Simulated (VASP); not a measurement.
These are PBE GGA with D3 dispersion (Becke-Johnson damping), VASP's PBE PAW potentials (set 64) (plane waves; VASP) values and carry that method's errors.

VASP ran on this input.

### INCAR
```
! general
SYSTEM   =  SrTe
PREC     =  Accurate
ENCUT    =  520
LREAL    =  F   ! projection in real space or not
LASPH    =  T
ICHARG   =  11   ! fixed density

! electronic loop
EDIFF    =  1E-7   ! SCF stop (eV)
NELM     =  100   ! most electronic steps
ALGO     =  Normal
LMAXMIX  =  4

! smearing
ISMEAR   =  0   ! Gaussian
SIGMA    =  0.05   ! width (eV)

! functional
GGA      =  PE
IVDW     =  12   ! D3, Becke-Johnson

! output
LWAVE    =  F
LCHARG   =  F
LORBIT   =  11   ! lm-projected
```

### KPOINTS
```
k-points along high-symmetry lines
15
Line-mode
Reciprocal
  0.000000   0.000000   0.000000 ! GAMMA
  0.500000   0.000000   0.500000 ! X

  0.500000   0.000000   0.500000 ! X
  0.625000   0.250000   0.625000 ! U

  0.375000   0.375000   0.750000 ! K
  0.000000   0.000000   0.000000 ! GAMMA

  0.000000   0.000000   0.000000 ! GAMMA
  0.500000   0.500000   0.500000 ! L

  0.500000   0.500000   0.500000 ! L
  0.500000   0.250000   0.750000 ! W

  0.500000   0.250000   0.750000 ! W
  0.500000   0.000000   0.500000 ! X
```

File POSCAR:
```
SrTe
1
    0.0000000000     3.3123230542     3.3123230542
    3.3123230542    -0.0000000000     3.3123230542
    3.3123230542     3.3123230542     0.0000000000
Sr Te
1 1
Direct
  0.0000000000   0.0000000000   0.0000000000
  0.5000000000   0.5000000000   0.5000000000
```

POTCAR, in this order: Sr_sv Te (PBE.64 set). Program: vasp_std. Read from the step before: CHGCAR.

The resulting files:

File OSZICAR:
```
       N       E                     dE             d eps       ncg     rms          rms(c)
DAV:   1     0.724748244768E+02    0.72475E+02   -0.71224E+03  2160   0.116E+03
DAV:   2    -0.232717668530E+01   -0.74802E+02   -0.69592E+02  2564   0.206E+02
DAV:   3    -0.690172892232E+01   -0.45746E+01   -0.45005E+01  3208   0.451E+01
DAV:   4    -0.708225329790E+01   -0.18052E+00   -0.18024E+00  3152   0.825E+00
DAV:   5    -0.708522126115E+01   -0.29680E-02   -0.29677E-02  2968   0.102E+00
DAV:   6    -0.708526758293E+01   -0.46322E-04   -0.46321E-04  2908   0.119E-01
DAV:   7    -0.708526821139E+01   -0.62846E-06   -0.62848E-06  3180   0.147E-02
DAV:   8    -0.708526822063E+01   -0.92323E-08   -0.92063E-08  2192   0.183E-03
   1 F= -.77736982E+01 E0= -.77736982E+01  d E =-.137153E-20
```

### OUTCAR
```
 val. band max:        2.9710148797   @ k =   0.0000   0.0000   0.0000

 cond. band min:       4.6223702062   @ k =   0.5000   0.0000   0.5000



 k-point     1 :       0.0000    0.0000    0.0000
  band No.  band energies     occupation
      1     -31.6686      2.00000
      2     -13.6661      2.00000
      3     -13.6661      2.00000
      4     -13.6661      2.00000
      5      -7.0600      2.00000
      6       2.9710      2.00000
      7       2.9710      2.00000
      8       2.9710      2.00000
      9       5.8967      0.00000
     10       6.2253      0.00000
     11       6.2253      0.00000
     12       6.2253      0.00000

 k-point     2 :       0.0357    0.0000    0.0357
  band No.  band energies     occupation
      1     -31.6685      2.00000
      2     -13.6678      2.00000
      3     -13.6665      2.00000
      4     -13.6665      2.00000
      5      -7.0499      2.00000
      6       2.8599      2.00000
      7       2.9513      2.00000
      8       2.9513      2.00000
      9       5.9819      0.00000
     10       6.1913      0.00000
     11       6.2753      0.00000
     12       6.2753      0.00000

 k-point     3 :       0.0714    0.0000    0.0714
  band No.  band energies     occupation
      1     -31.6683      2.00000
      2     -13.6727      2.00000
      3     -13.6679      2.00000
      4     -13.6679      2.00000
      5      -7.0207      2.00000
      6       2.5818      2.00000
      7       2.8963      2.00000
      8       2.8963      2.00000
      9       6.0957      0.00000
     10       6.1585      0.00000
     11       6.4205      0.00000
     12       6.4205      0.00000

 k-point     4 :       0.1071    0.0000    0.1071
  band No.  band energies     occupation
      1     -31.6679      2.00000
      2     -13.6803      2.00000
      3     -13.6701      2.00000
      4     -13.6701      2.00000
      5      -6.9751      2.00000
      6       2.2326      2.00000
      7       2.8166      2.00000
...
```

The density is held fixed in this step, so its total energy and stress have no physical meaning. Unless said otherwise, spin-orbit coupling is left out, though it shifts the bands of the heavy elements here.

The compound is SrTe in the rock salt structure. It was relaxed first.
